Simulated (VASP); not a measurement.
These are PBE GGA, VASP's PBE PAW potentials (set 64) (plane waves; VASP) values and carry that method's errors.

The input files of a VASP run:

POSCAR:
```
Ag(211) slab
1.0
  7.1836338100   0.0000000000   0.0000000000
  0.0000000000   2.9327064093   0.0000000000
  0.0000000000   0.0000000000  25.3699724649
Ag
12
Direct
  0.6718443470   0.2500000000   0.3222728508
  0.0006015000   0.7500000000   0.3514961062
  0.3290169380   0.2500000000   0.3814742063
  0.6592761749   0.7500000000   0.4181692513
  0.9995145721   0.2500000000   0.4502857790
  0.3318776457   0.7500000000   0.4832463984
  0.6681223543   0.2500000000   0.5167536016
  0.0004854279   0.7500000000   0.5497142210
  0.3407238251   0.2500000000   0.5818307487
  0.6709830620   0.7500000000   0.6185257937
  0.9993985000   0.2500000000   0.6485038938
  0.3281556530   0.7500000000   0.6777271492
```

**KPOINTS**
```
Automatic mesh
0
Gamma
4 9 1
0 0 0
```

**INCAR**
```
SYSTEM = Ag(211) slab
PREC = Normal
ENCUT = 400
EDIFF = 1E-6
NELM = 100
ALGO = Normal
LREAL = .FALSE.
LASPH = .TRUE.
ISMEAR = 1
SIGMA = 0.1
GGA = PE
LMAXMIX = 4
LWAVE = .FALSE.
LCHARG = .FALSE.
NELMIN = 4
LDIPOL = .TRUE.
IDIPOL = 3
DIPOL = 0.5 0.5 0.5
LVHAR = .TRUE.
LORBIT = 11
```

POTCAR, in this order: Ag (PBE.64 set). Program: vasp_std. Read from the step before: WAVECAR.

What VASP printed:

OUTCAR:
```
 ion  position               nearest neighbor table
   1  0.672  0.250  0.322-   4 2.84   4 2.84   2 2.88   2 2.88   3 2.88
   2  0.001  0.750  0.351-   1 2.88   1 2.88   3 2.88   3 2.88   5 2.90   5 2.90   4 2.98
   3  0.329  0.250  0.381-   2 2.88   2 2.88   1 2.88   4 2.94   4 2.94   5 2.94   6 2.97   6 2.97
  LATTYP: Found a simple orthorhombic cell.
 ALAT       =     2.9327064093
 B/A-ratio  =     2.4494895866
 C/A-ratio  =     8.6507031132
 Subroutine PRICEL returns:
 Original cell was already a primitive cell.
 Subroutine GETGRP returns: Found  4 space group operations
The static configuration has the point symmetry S_2 .
 The point group associated with its full space group is C_2h.
The dynamic configuration has the point symmetry S_2 .
 Subroutine INISYM returns: Found  4 space group operations
 Subroutine IBZKPT returns following result:
 Found     15 irreducible k-points:

 Following reciprocal coordinates:
            Coordinates               Weight
  0.000000  0.000000  0.000000      1.000000
  0.250000  0.000000  0.000000      2.000000
  0.500000  0.000000  0.000000      1.000000
  0.000000  0.111111  0.000000      2.000000
  0.250000  0.111111  0.000000      4.000000
  0.500000  0.111111  0.000000      2.000000
  0.000000  0.222222  0.000000      2.000000
  0.250000  0.222222  0.000000      4.000000
  0.500000  0.222222  0.000000      2.000000
  0.000000  0.333333  0.000000      2.000000
  0.250000  0.333333  0.000000      4.000000
  0.500000  0.333333  0.000000      2.000000
  0.000000  0.444444  0.000000      2.000000
  0.250000  0.444444  0.000000      4.000000
  0.500000  0.444444  0.000000      2.000000
   k-points           NKPTS =     15   k-points in BZ     NKDIM =     15   number of bands    NBANDS=     79
   number of dos      NEDOS =    301   number of ions     NIONS =     12
   total plane-waves  NPLWV =  63504
   dimension x,y,z NGX =    36 NGY =   14 NGZ =  126
   dimension x,y,z NGXF=    72 NGYF=   28 NGZF=  252
   ions per type =              12
   PREC   = normal    normal or accurate (medium, high low for compatibility)
   ISTART =      1    job   : 0-new  1-cont  2-samecut
   ICHARG =      0    charge: 1-file 2-atom 10-const
   ISPIN  =      1    spin polarized calculation?
   LNONCOLLINEAR =      F non collinear calculations
   LSORBIT =      F    spin-orbit coupling
   INIWAV =      1    electr: 0-lowe 1-rand  2-diag
   ENCUT  =  400.0 eV  29.40 Ry    5.42 a.u.  11.71  4.78 41.37*2*pi/ulx,y,z
   NELM   =    100;   NELMIN=  4; NELMDL=  0     # of ELM steps
   EDIFF  = 0.1E-05   stopping-criterion for ELM
   LREAL  =      F    real-space projection
   NLSPLINE    = F    spline interpolate recip. space projectors
   LMAXMIX     =    4 max onsite mixed and CHGCAR
   VOSKOWN=      0    Vosko Wilk Nusair interpolation
   EDIFFG = 0.1E-04   stopping-criterion for IOM
   NSW    =      0    number of steps for IOM
   NBLOCK =      1;   KBLOCK =      1    inner block; outer block
   IBRION =     -1    ionic relax: 0-MD 1-quasi-New 2-CG
   NFREE  =      0    steps in history (QN), initial steepest desc. (CG)
   ISIF   =      2    stress and relaxation
   ISYM   =      2    0-nonsym 1-usesym 2-fastsym
   TEIN   =    0.0    initial temperature
   TEBEG  =    0.0;   TEEND  =   0.0 temperature during run
   SMASS  =  -3.00    Nose mass-parameter (am)
   PSTRESS=    0.0 pullay stress
   NELECT =     132.0000    total number of electrons
   EFERMI =   0.00;   METHOD = LEGACY
   ISMEAR =     1;   SIGMA  =   0.10  broadening in eV -4-tet -1-fermi 0-gaus
   IALGO  =     38    algorithm
   LDIAG  =      T    sub-space diagonalisation (order eigenvalues)
   IMIX   =      4    mixing-type and parameters
     AMIX     =   0.40;   BMIX     =  1.00
     AMIX_MAG =   1.60;   BMIX_MAG =  1.00
     AMIN     =   0.10
...
```

**OSZICAR**
```
       N       E                     dE             d eps       ncg     rms          rms(c)
DAV:   1    -0.304687723072E+02   -0.30469E+02   -0.10353E-05  2482   0.202E-02    0.478E-03
DAV:   2    -0.304687710055E+02    0.13018E-05   -0.43713E-06  1655   0.249E-02    0.220E-03
DAV:   3    -0.304687709654E+02    0.40111E-07   -0.68768E-07  1376   0.797E-03    0.701E-04
DAV:   4    -0.304687709854E+02   -0.20038E-07   -0.22546E-07  1388   0.203E-03
   1 F= -.30468771E+02 E0= -.30468135E+02  d E =-.190841E-02
```

OUTCAR:
```
------------------------ aborting loop because EDIFF is reached ----------------------------------------
  FORCE on cell =-STRESS in cart. coord.  units (eV):
  Direction    XX          YY          ZZ          XY          YZ          ZX
  --------------------------------------------------------------------------------------
  Total       -1.2141401     -2.2317644     -0.6844757      0.0000000      0.0000000     -0.0369979
  in kB       -3.6395409     -6.6900007     -2.0518038      0.0000000      0.0000000     -0.1109059
  external PRESSURE =      -4.1271151 kB  Pullay stress =       0.0000000 kB
  volume of cell :      534.48
      direct lattice vectors                 reciprocal lattice vectors
     7.183633810  0.000000000  0.000000000     0.139205314  0.000000000  0.000000000
     0.000000000  2.932706409  0.000000000     0.000000000  0.340981967  0.000000000
     0.000000000  0.000000000 25.369972465     0.000000000  0.000000000  0.039416677
 POSITION                                       TOTAL-FORCE (eV/Angst)
 -----------------------------------------------------------------------------------
      4.82628      0.73318      8.17605        -0.011591      0.000000     -0.005793
      0.00432      2.19953      8.91745         0.005198     -0.000000      0.006525
      2.36354      0.73318      9.67799         0.006667     -0.000000      0.007334
      4.73600      2.19953     10.60894         0.018192      0.000000      0.008100
      7.18015      0.73318     11.42374        -0.006582      0.000000      0.012884
      2.38409      2.19953     12.25995         0.004232     -0.000000     -0.011660
      4.79955      0.73318     13.11002        -0.004232      0.000000      0.011660
      0.00349      2.19953     13.94623         0.006582      0.000000     -0.012884
      2.44764      0.73318     14.76103        -0.018192     -0.000000     -0.008100
      4.82010      2.19953     15.69198        -0.006667      0.000000     -0.007334
      7.17931      0.73318     16.45253        -0.005198      0.000000     -0.006525
      2.35735      2.19953     17.19392         0.011591      0.000000      0.005793
 -----------------------------------------------------------------------------------
    total drift:                                0.000000     -0.000000     -0.000000
  FREE ENERGIE OF THE ION-ELECTRON SYSTEM (eV)
  ---------------------------------------------------
  free  energy   TOTEN  =       -30.4687709854 eV

  energy  without entropy=      -30.4668625766  energy(sigma->0) =      -30.46813485

 total charge

# of ion       s       p       d       tot
------------------------------------------
    1        0.425   0.168   9.207   9.799
    2        0.419   0.213   9.181   9.814
    3        0.413   0.232   9.166   9.812
    4        0.409   0.278   9.161   9.848
    5        0.408   0.271   9.161   9.840
    6        0.404   0.274   9.161   9.839
    7        0.404   0.274   9.161   9.839
    8        0.408   0.271   9.161   9.840
    9        0.409   0.278   9.161   9.848
   10        0.413   0.232   9.166   9.812
   11        0.419   0.213   9.181   9.814
   12        0.425   0.168   9.207   9.799
--------------------------------------------------
tot          4.957   2.872 110.076 117.904
```
(Selected blocks of OUTCAR.)

The cell is a thin slab with vacuum, built from Ag (fcc): (211) face.
